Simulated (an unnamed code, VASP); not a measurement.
# Cross-check of HfO2 (amorphous HfO2) between VASP and the unnamed code, part 3 of 3

Wanted: the spread between two codes on one cell, functional and k mesh. Of the first pair: The structure shown is the start of the unnamed-code relaxation below; VASP solves that cell, so the two are compared at the walk's first step.

VASP 6.6.1 and the unnamed code.

So far. Step 6 (VASP: single point, PBE, relaxed atoms in a fixed cell …): The run ends at a pressure of 12.91 GPa, with forces up to 0.19 eV/Å.

## Step 9: VASP: single point, PBE, start cell, pair 3

Level of this step: PBE; plane waves and PAW (Hf_pv, O) (VASP).

The same cell, functional and mesh now go to VASP, with its own data sets.

File INCAR:

```
SYSTEM = HfO2
PREC = Accurate
ENCUT = 520
EDIFF = 1E-06
NELM = 120
ISMEAR = 0
SIGMA = 0.01
LREAL = Auto
ALGO = Normal
GGA = PE
NBANDS = 288
LASPH = .TRUE.
LORBIT = 11
LWAVE = .FALSE.
LCHARG = .FALSE.
ISIF = 2
GGA_COMPAT = .FALSE.
EFERMI = MIDGAP
NCORE = 2
```

File POSCAR:

```
HfO2
1.0
    9.2064000000     -0.1937500000     -0.0420700000
   -0.1937500000      9.5449600000      0.2040100000
   -0.0420700000      0.2040100000      9.3424800000
Hf O
22 44
Direct
    0.7453291996      0.0585966766      0.3980422427
    0.1878936303      0.6417321741      0.4014335491
    0.9164152560      0.0061282954      0.9982898926
    0.7047657863      0.2879752723      0.0893873641
    0.5979043255      0.9129376691      0.1156336884
    0.8541065490      0.2278950471      0.7295428402
    0.3330169387      0.1117495485      0.0317487431
    0.0062649650      0.5609645894      0.7295194832
    0.0006732609      0.9161391561      0.6250617368
    0.1483164360      0.0431326109      0.3281077603
    0.4976845284      0.5538871406      0.0063515333
    0.3264064922      0.7467146196      0.7072206386
    0.4253080300      0.0983037956      0.6229970791
    0.5944099596      0.4272838002      0.6605565823
    0.4348829470      0.3157840685      0.3475921188
    0.1396307122      0.4270196944      0.1321873824
    0.6049613798      0.6636173458      0.3931682113
    0.9104897640      0.3755428602      0.3772649024
    0.6788327417      0.8130838074      0.7385492145
    0.1781870381      0.7794406474      0.0676140214
    0.2616695673      0.3412376501      0.7729952374
    0.8562645965      0.6088952674      0.1079373280
    0.6114245372      0.6954499137      0.1349046392
    0.3816953448      0.9036159453      0.0704642915
    0.3245486019      0.1551410434      0.2463910477
    0.7271717558      0.2594169085      0.2988359057
    0.9128311795      0.4010371563      0.1518426818
    0.2342441584      0.5498252609      0.7348888946
    0.4845330868      0.9044532557      0.6671640505
    0.5510732399      0.1259546138      0.0545987415
    0.3905249790      0.6771798101      0.4760061496
    0.7161042080      0.9044838547      0.9317336246
    0.6261674867      0.8751437454      0.3372771246
    0.8727170632      0.2118596097      0.5166287461
    0.2020667024      0.8236969899      0.8489564359
    0.9523883095      0.8021405842      0.0535534757
    0.0212725356      0.5542321486      0.9474921043
    0.4677727643      0.4248964996      0.8338359906
    0.8083268311      0.4405282180      0.7018729661
    0.2193406694      0.0331400443      0.5376052998
    0.7952311102      0.5784847912      0.3169542445
    0.1970534362      0.8372514351      0.2884547115
    0.9571519283      0.9695266949      0.4154436767
    0.8318128286      0.2013653553      0.9457353743
    0.6279570024      0.2219144219      0.6994872229
    0.5325212230      0.1283727566      0.4404840943
    0.5041865326      0.6981740366      0.8384044325
    0.7895183220      0.0317009338      0.1754082137
    0.2968202122      0.6010332201      0.0640697587
    0.1282209338      0.7497795019      0.5819687854
    0.2345368386      0.3083809440      0.9933715853
    0.0695842775      0.6151464537      0.2124094868
    0.7121470211      0.4893433183      0.9912067347
    0.1215035440      0.0242571329      0.0858190712
    0.0489709270      0.3366746752      0.7467369699
    0.3696997334      0.3110940343      0.5830557811
    0.7695686919      0.9618770780      0.6059786280
    0.0677615455      0.2550330748      0.2977711947
    0.5087537698      0.3838043044      0.1528077507
    0.3317609144      0.1369750766      0.8149455922
    0.0323813560      0.5077029721      0.5003153125
    0.9781850282      0.0457658643      0.7866771511
    0.2741656974      0.4551210129      0.3137480533
    0.5742632672      0.4498607721      0.4453724450
    0.6531551504      0.6541006946      0.5984208855
    0.8927430256      0.7476684795      0.7318427069
```

File KPOINTS:

```
Automatic mesh
0
Gamma
1 1 1
0 0 0
```

The projector-augmented-wave data sets are Hf_pv and O (PBE family, release 64).

Command:

```sh
$ mpirun -np 8 vasp_gam
```

Numbers of over 12 decimals in the logs are rounded to 6 here.

What it wrote:

```text
[... set-up lines as in an earlier step ...]
 entering main loop
       N       E                     dE             d eps       ncg     rms          rms(c)
DAV:   1     0.466873396972E+04    0.46687E+04   -0.31600E+05   576   0.177E+03
DAV:   2    -0.394709190604E+03   -0.50634E+04   -0.48884E+04   728   0.485E+02
DAV:   3    -0.775486869640E+03   -0.38078E+03   -0.37843E+03   664   0.118E+02
DAV:   4    -0.784676982453E+03   -0.91901E+01   -0.91545E+01   664   0.197E+01
[...]
DAV:  16    -0.661838889108E+03   -0.49749E-05   -0.87305E-06   600   0.701E-03    0.141E-02
DAV:  17    -0.661838892851E+03   -0.37423E-05   -0.50002E-06   544   0.477E-03    0.107E-02
DAV:  18    -0.661838893036E+03   -0.18560E-06   -0.14347E-06   408   0.278E-03
   1 F= -.66183889E+03 E0= -.66183889E+03  d E =0.000000E+00
```

Parts of OUTCAR (step 9):

```text
  Total       20.2130388     19.9730159     20.9583979     -0.1680926     -0.6235124     -0.9446533
  in kB       39.4831364     39.0142877     40.9390836     -0.3283436     -1.2179378     -1.8452385
  external PRESSURE =      39.8121692 kB  Pullay stress =       0.0000000 kB

 POSITION                                       TOTAL-FORCE (eV/Angst)
 -----------------------------------------------------------------------------------
      6.83370      0.49610      3.69930         0.007117     -0.002188      0.007170
      1.58860      6.17080      3.87340        -0.060899     -0.040143     -0.020426
      8.39370      0.08460      9.28920         0.031737      0.064751     -0.039698
      6.42880      2.63040      0.86420         0.010017      0.011474     -0.096458
      5.32280      8.62170      1.24140        -0.015845      0.037895      0.046053
      7.78840      2.15860      6.82630        -0.012144     -0.118241      0.023591
      3.04290      1.00860      0.30540        -0.096636      0.029864     -0.025953
     -0.08170      5.50200      6.92970        -0.026720      0.050734     -0.132401
     -0.19760      8.87190      6.02650         0.117811      0.018510     -0.001992
      1.34330      0.44990      3.06790        -0.040238      0.035723     -0.111513
      4.47430      5.19170      0.15140         0.021099     -0.043114      0.016781
      2.83060      7.20840      6.74580         0.126927     -0.023528     -0.249809
      3.87030      0.98300      5.82250        -0.007881      0.034418      0.078445
      5.36180      4.09800      6.23340        -0.094231      0.181499     -0.041846
[...]
-----------------------------------------------------------------------------------
    total drift:                                0.003716      0.012616      0.017017

  FREE ENERGIE OF THE ION-ELECTRON SYSTEM (eV)
  ---------------------------------------------------
  free  energy   TOTEN  =      -661.8388930362 eV

  energy  without entropy=     -661.8388930362  energy(sigma->0) =     -661.83889304

[... 1 further part left out ...]
```

The run ends at a pressure of 3.98 GPa, with forces up to 0.28 eV/Å.

## Step 10: Differences

What differs besides the data sets and the points named for the pairs above, as far as they apply: the data sets hold 836 valence electrons in the unnamed code (on its PAW soft_1 files) and 484 in VASP. Total energies have different zeros and are not compared.

Forces on 8 of the 66 atoms, those with the largest forces and the largest differences (eV/Å; atoms numbered as in POSCAR):

| atom | unnamed code x, y, z | VASP x, y, z |
| --- | --- | --- |
| Hf12 | 0.160, 0.020, -0.281 | 0.127, -0.024, -0.250 |
| Hf16 | 0.005, -0.139, -0.063 | -0.028, -0.022, -0.027 |
| Hf17 | -0.108, 0.084, -0.312 | -0.070, 0.023, -0.219 |
| Hf22 | -0.166, 0.269, -0.112 | -0.039, 0.134, -0.071 |
| O35 | -0.259, 0.266, 0.046 | -0.196, 0.183, 0.078 |
| O43 | -0.170, -0.155, -0.186 | -0.115, -0.087, -0.127 |
| O45 | -0.115, -0.306, 0.091 | -0.079, -0.219, 0.061 |
| O53 | 0.092, -0.012, -0.346 | 0.034, 0.007, -0.207 |

The forces differ by 44 meV/Å r.m.s., which is 57.8 % of the r.m.s. force of 0.076 eV/Å (both taken over all components).

## Step 11: Summary of results

- r.m.s. force difference (single point, PBE, start cell, pair 1): 12 % of the r.m.s. force
- r.m.s. force difference (single point, PBE, relaxed atoms in a fixed cell, pair 2): 52 meV/Å
- difference in pressure (single point, PBE, relaxed atoms in a fixed cell, pair 2): 3.4 GPa
- r.m.s. force difference (single point, PBE, start cell, pair 3): 44 meV/Å

In words: The r.m.s. force difference is 52 meV/Å (single point, PBE, relaxed atoms in a fixed cell, pair 2), beyond the 12 meV/Å picked in this series as the mark of a large difference. The data sets hold unlike numbers of valence electrons (836 in the unnamed code and 484 in VASP), so part of the differences may come from the potentials. What causes the difference of the single point, PBE, start cell, pair 1 pair stays open here. By the marks of this series, far apart in the single point, PBE, relaxed atoms in a fixed cell, pair 2 pair: the r.m.s. force difference, 52 meV/Å and the difference in pressure, 3.4 GPa. What causes the difference of the single point, PBE, relaxed atoms in a fixed cell, pair 2 pair stays open here. What causes the difference of the single point, PBE, start cell, pair 3 pair stays open here. 1 further pair of this series is not shown here. How closely two codes agree says nothing of how well the functional describes the real material.

[Lines on the potential files, build, host, timing and source positions are cut from VASP's logs without a mark.]

[Logs are printed without paths, hosts, clocks, repeated set-up lines and the standing remarks that a program may print on its own settings, such as how far it seeks lower states.]

[Hosts, paths, dates, database ids (printed as entryN), source tags and the programs' standing remarks are cut or masked in the printed files.]

[VASP runs that did not converge can be left out without a line of their own.]
